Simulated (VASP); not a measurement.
VASP runs on VN (rock salt) share one base input (PBE GGA, plane waves, VASP's PBE PAW potentials (set 64)) and change the settings named in each case.

File KPOINTS:
```
K-points
0
G
  14 14 14
```

INCAR:
```
ALGO=Normal
EDIFF=1E-6
ENCUT=520
GGA=PE
ISIF=2
ISMEAR=1
LASPH=.TRUE.
LCHARG=.FALSE.
LMAXMIX=4
LREAL=.FALSE.
LWAVE=.FALSE.
NELM=100
PREC=Accurate
SIGMA=0.1
SYSTEM=VN
```

POSCAR:
```
VN
1
    0.0000000000     2.1314180000     2.0448340000
    2.0216050000     0.0000000000     2.0448340000
    2.0216050000     2.1314180000     0.0000000000
V N
1 1
Direct
  0.0000000000   0.0000000000   0.0000000000
  0.4764940000   0.5235060000   0.5235060000
```

POTCAR, in this order: V_sv N (PBE.64 set). Program: vasp_std.

```tsv
change	irreducible k-points
base run	428
ISYM = -1	2744
ISYM = 0	1376
ISYM = 1	428
SYMPREC = 1E-3	428
```

Left out are runs that ran out of time, are held back, or changed the cell or the kind of run, fixed moments of cells without a moment, rows past the twelfth, gaps on odd meshes, pressures of charged cells and columns that move by less than the noise.

The compound is VN in the rock salt structure, which distorts at low temperature. The cell was not relaxed at this level, it is distorted from the ideal structure. The run is not spin-polarised, so no magnetic state was tried. VASP warned that the highest band is occupied, so more bands are needed.
